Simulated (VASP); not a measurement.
Level of theory: PBE GGA, VASP's PBE PAW potentials (set 64) (plane waves; VASP).

VASP input:

File KPOINTS:
```
Automatic
0
gamma
  1 1 1
0 0 0
```

### POSCAR
```
Ga37N36
1
    4.8683178927    -8.4321738171     0.0000000000
    4.8683178927     8.4321738171     0.0000000000
    0.0000000000     0.0000000000    10.5562839806
Ga N
37 36
Direct
  0.2211371945   0.1091734478   0.2463441497
  0.1092293411   0.2211499028   0.0029436656
  0.2132474065   0.0927441077   0.7642558639
  0.0947674850   0.2141364089   0.4811151271
  0.2210366750   0.4451814152   0.2463058373
  0.1091110097   0.5573642245   0.0038942660
  0.2131496748   0.4532166098   0.7639587116
  0.1098684770   0.5563540347   0.4999199775
  0.2226558252   0.7779547672   0.2507422645
  0.1090892560   0.8847559138   0.0040126681
  0.2219600192   0.7773868651   0.7512622915
  0.1099510915   0.8868113065   0.4999476890
  0.5574996453   0.1089746053   0.2438704832
  0.4453872501   0.2208997214   0.0032033881
  0.5573427132   0.1091618182   0.7502351396
  0.4523318000   0.2131703521   0.4805411208
  0.5568136938   0.4450510860   0.2465136313
  0.4452605091   0.5573373860   0.0031007834
  0.5737720536   0.4532998409   0.7644986783
  0.4520568782   0.5720178439   0.4809362430
  0.5573683991   0.7815096948   0.2440867633
  0.4433521662   0.8881986854   0.9979841078
  0.5573081366   0.7809265788   0.7501981269
  0.4427862984   0.8879279753   0.4997845479
  0.8850413038   0.1091274245   0.2441139346
  0.7784392826   0.2232407197   0.9979994224
  0.8856935876   0.1092414468   0.7501370485
  0.7784089061   0.2234854872   0.4996587877
  0.8883696994   0.4437839903   0.2508162875
  0.7814919865   0.5573044916   0.0042364463
  0.8889018177   0.4444355469   0.7512629679
  0.7787943247   0.5559943891   0.4998401252
  0.8883908966   0.7778876363   0.2508338431
  0.7783346359   0.8882390315   0.9980469578
  0.8889771438   0.7773422474   0.7513544738
  0.7784812681   0.8880555413   0.4997632420
  0.3341884116   0.3330426878   0.6117654475
  0.2222749317   0.1114361184   0.4378901424
  0.1100253532   0.2215862675   0.1906016444
  0.2214873397   0.1093872059   0.9462055971
  0.1186190465   0.2257739049   0.6873593585
  0.2221613512   0.4441484618   0.4377311564
  0.1101179241   0.5562513280   0.1906630579
  0.2214116212   0.4450415460   0.9459522086
  0.1093322704   0.5569709862   0.6880207084
  0.2224532074   0.7778664845   0.4390978537
  0.1101426085   0.8871617735   0.1907560646
  0.2214777705   0.7772668430   0.9383051143
  0.1093711096   0.8853154383   0.6880743314
  0.5601911558   0.1061222758   0.4329051142
  0.4448187598   0.2214857733   0.1908756748
  0.5550747051   0.1115081729   0.9365737606
  0.4410955875   0.2252544603   0.6876951343
  0.5540043825   0.4435334614   0.4381418020
  0.4446945602   0.5564392766   0.1907562879
  0.5568854568   0.4449091867   0.9463089072
  0.4407741290   0.5481636726   0.6874861214
  0.5601376559   0.7869623218   0.4330883989
  0.4431671467   0.8881524367   0.1853607776
  0.5550002685   0.7764754673   0.9365688942
  0.4440182419   0.8884084911   0.6875044597
  0.8796854069   0.1063869592   0.4331143425
  0.7783767650   0.2232809009   0.1853654555
  0.8901088241   0.1115885641   0.9364885788
  0.7781037485   0.2224397991   0.6874839025
  0.8882524469   0.4438741771   0.4391219720
  0.7789205149   0.5561187271   0.1909409557
  0.8891369174   0.4450920686   0.9383242850
  0.7809394322   0.5569516359   0.6879794378
  0.8883795463   0.7775912117   0.4391044316
  0.7782504830   0.8882589554   0.1854165341
  0.8891362365   0.7771679750   0.9384167910
  0.7780498315   0.8884814389   0.6875092333
```

INCAR:
```
SYSTEM = Ga37N36
PREC = Normal; ENCUT = 400; LREAL = Auto
LASPH = .TRUE.; ISYM = 0; NELECT = 289.0
EDIFF = 1E-6; NELM = 100; NELMIN = 4
ALGO = Fast; LMAXMIX = 4
ISMEAR = 0; SIGMA = 0.05
GGA = PE
ISPIN = 2; MAGMOM = 73*0.0137; NUPDOWN = 1
LWAVE = .TRUE.; LCHARG = .FALSE.; LORBIT = 11
LHYPERFINE = .TRUE.
```

POTCAR, in this order: Ga N (PBE.64 set). Program: vasp_gam. Read from the step before: WAVECAR.

The resulting files:

OSZICAR:
```
       N       E                     dE             d eps       ncg     rms          rms(c)
DAV:   1    -0.438850708550E+03   -0.43885E+03   -0.23750E-05   912   0.184E-02    0.468E-03
RMM:   2    -0.438850707023E+03    0.15264E-05   -0.56353E-06   748   0.536E-03    0.233E-03
RMM:   3    -0.438850706627E+03    0.39658E-06   -0.53211E-06   700   0.325E-03    0.190E-03
RMM:   4    -0.438850706557E+03    0.69169E-07   -0.56084E-07   524   0.155E-03
   1 F= -.43885071E+03 E0= -.43885071E+03  d E =-.266512E-11  mag=     1.0000
```

**OUTCAR**
```
------------------------ aborting loop because EDIFF is reached ----------------------------------------
  FORCE on cell =-STRESS in cart. coord.  units (eV):
  Direction    XX          YY          ZZ          XY          YZ          ZX
  --------------------------------------------------------------------------------------
  Total       -5.7925894     -5.3430323    -13.7497676      0.0650588     -0.0468258      0.0412181
  in kB      -10.7083803     -9.8773135    -25.4182940      0.1202699     -0.0865639      0.0761971
  external PRESSURE =     -15.3346626 kB  Pullay stress =       0.0000000 kB
  volume of cell :      866.68
      direct lattice vectors                 reciprocal lattice vectors
     4.868317893 -8.432173817  0.000000000     0.102704879 -0.059296690  0.000000000
     4.868317893  8.432173817  0.000000000     0.102704879  0.059296690  0.000000000
     0.000000000  0.000000000 10.556283981     0.000000000  0.000000000  0.094730305
 POSITION                                       TOTAL-FORCE (eV/Angst)
 -----------------------------------------------------------------------------------
      1.60806     -0.94410      2.60048        -0.005355      0.002180     -0.000797
      1.60839      0.94373      0.03107        -0.006836      0.001852      0.002139
      1.48966     -1.01610      8.06770         0.009918      0.004395      0.017282
      1.50384      1.00654      5.07879        -0.015749     -0.003269     -0.003212
      3.24336      1.89003      2.60007        -0.005212     -0.004422     -0.000754
      3.24461      3.77975      0.04111        -0.006565      0.002362      0.000300
      3.24408      2.02429      8.06457         0.000578      0.008204      0.003641
      3.24338      3.76484      5.27730        -0.001009     -0.000817     -0.013084
      4.87129      4.68238      2.64691        -0.004152      0.004828      0.010817
      4.83835      6.54056      0.04236        -0.004881      0.000113      0.000691
      4.86514      4.68346      7.93054         0.000132      0.003713     -0.004070
      4.85256      6.55062      5.27759        -0.003741     -0.001690     -0.007011
      3.24461     -3.78204      2.57437        -0.004031      0.002169      0.006920
      3.24370     -1.89292      0.03382         0.001142      0.000571     -0.004704
      3.24476     -3.77914      7.91970         0.001674     -0.003349     -0.007292
      3.23988     -2.01665      5.07273         0.003468     -0.003858      0.000618
      4.87740     -0.94240      2.60227         0.003997     -0.003369     -0.000635
      4.88097      0.94505      0.03273         0.005567     -0.000244     -0.005274
      5.00011     -1.01584      8.07027        -0.001764      0.000622      0.000828
      4.98552      1.01153      5.07690        -0.003438     -0.002730      0.001533
      6.51808      1.89000      2.57665         0.003548     -0.004588      0.002261
      6.48241      3.75102     10.53500        -0.001584     -0.000856      0.015541
      6.51495      1.88559      7.91930         0.003542      0.002029      0.002526
      6.47834      3.75351      5.27587         0.005861     -0.005193      0.001456
      4.83993     -6.54264      2.57694         0.002935     -0.003473      0.004874
      4.87650     -4.68153     10.53517        -0.000913     -0.001033      0.002574
      4.84366     -6.54718      7.91866        -0.006446      0.007694     -0.000852
      4.87754     -4.67921      5.27454         0.001033     -0.007602      0.017162
      6.48535     -3.74882      2.64769         0.006005     -0.001359     -0.000570
      6.51769     -1.89039      0.04472         0.004391     -0.005464     -0.007389
      6.49111     -3.74782      7.93055         0.006942      0.015528     -0.000996
      6.49818     -1.87869      5.27645        -0.001752     -0.002721      0.000367
      8.11197     -0.93178      2.64787         0.001578     -0.004085     -0.002335
      8.11341      0.92673     10.53567         0.005880      0.002145      0.001790
      8.11217     -0.94132      7.93151        -0.001740     -0.000210     -0.005161
      8.11323      0.92395      5.27564         0.003327     -0.002408      0.003075
      3.24829     -0.00966      6.45797         0.005130     -0.003876      0.025832
      1.62461     -0.93461      4.62249        -0.001923     -0.003047     -0.002048
      1.61439      0.94070      2.01205         0.003712      0.001810     -0.000922
      1.61080     -0.94525      9.98841        -0.004399      0.001834     -0.002750
      1.67661      0.90355      7.25596         0.004713     -0.003310      0.002792
      3.24381      1.87183      4.62081        -0.001870      0.003312      0.000345
      3.24410      3.76187      2.01269        -0.004855     -0.000181     -0.006893
      3.24451      1.88569      9.98574         0.001138      0.003922      0.008280
      3.24378      3.77457      7.26294         0.001917     -0.004795     -0.008546
      4.86987      4.68334      4.63524        -0.003453     -0.000740     -0.011302
      4.85519      6.55196      2.01368        -0.002828      0.001298     -0.006690
      4.86221      4.68651      9.90502         0.005548     -0.002330      0.004362
      4.84245      6.54290      7.26351         0.002688      0.000751     -0.007156
      3.24383     -3.82879      4.56987        -0.002868      0.012266      0.004996
      3.24378     -1.88318      2.01494        -0.002074      0.000699     -0.010294
      3.24514     -3.74023      9.88674        -0.000114      0.001491      0.007185
      3.24400     -1.82001      7.25951         0.000027      0.014922      0.005297
      4.85633     -0.93151      4.62515         0.012242     -0.001995     -0.003932
      4.87384      0.94225      2.01368        -0.000332     -0.001722     -0.005206
      4.87705     -0.94420      9.98951         0.003882      0.001529      0.011512
      4.81446      0.90553      7.25730        -0.003368      0.000263      0.006484
      6.55811      1.91263      4.57180        -0.001653     -0.004501      0.005212
      6.48129      3.75219      1.95672        -0.008775     -0.001054     -0.010318
      6.48205      1.86752      9.88669        -0.004019      0.000461     -0.002313
      6.48668      3.74718      7.25749         0.005339     -0.003977     -0.004258
      4.80051     -6.52059      4.57208         0.010783     -0.011569      0.008086
      4.87639     -4.68066      1.95677         0.005148      0.007093     -0.006530
      4.87658     -6.56462      9.88584        -0.002132     -0.003077     -0.000342
      4.87096     -4.68546      7.25728        -0.011967     -0.004583     -0.012324
      6.48522     -3.74707      4.63550         0.006034     -0.000909     -0.010463
      6.49940     -1.87870      2.01563        -0.002959     -0.000642     -0.005521
      6.49545     -3.74426      9.90522        -0.003201     -0.002948      0.008413
      6.51328     -1.88870      7.26251        -0.001418      0.003761     -0.002026
      8.11048     -0.93419      4.63531         0.001291     -0.000246     -0.003756
      8.11310      0.92761      1.95731        -0.003146     -0.005199     -0.005254
      8.11210     -0.94414      9.90619         0.000840      0.002250      0.003244
      8.11320      0.93118      7.25754         0.000571      0.007377     -0.005456
 -----------------------------------------------------------------------------------
    total drift:                               -0.004304     -0.019157     -0.274770
  FREE ENERGIE OF THE ION-ELECTRON SYSTEM (eV)
  ---------------------------------------------------
  free  energy   TOTEN  =      -438.8507065574 eV

  energy  without entropy=     -438.8507065574  energy(sigma->0) =     -438.85070656

 total charge

# of ion       s       p       d       tot
------------------------------------------
    1        0.988   1.339   0.359   2.687
    2        0.986   1.342   0.361   2.689
    3        1.010   1.326   0.350   2.686
    4        1.001   1.352   0.359   2.712
    5        0.988   1.340   0.359   2.687
    6        0.990   1.350   0.362   2.702
    7        1.009   1.327   0.351   2.688
    8        0.986   1.327   0.354   2.667
    9        0.986   1.345   0.361   2.691
   10        0.990   1.350   0.362   2.703
   11        0.989   1.352   0.364   2.704
...
```
(Selected blocks of OUTCAR.)

At this cut-off the stress carries a Pulay error, which pulls relaxed volumes low. The cell is charged, with a uniform compensating background.  The supercell is sampled at Γ alone, which is coarse: total energies, pressure and levels can be off, energies of defects by several tenths of an eV.

The cell is a supercell with a defect, built from GaN (wurtzite): Ga_i, charge +2.
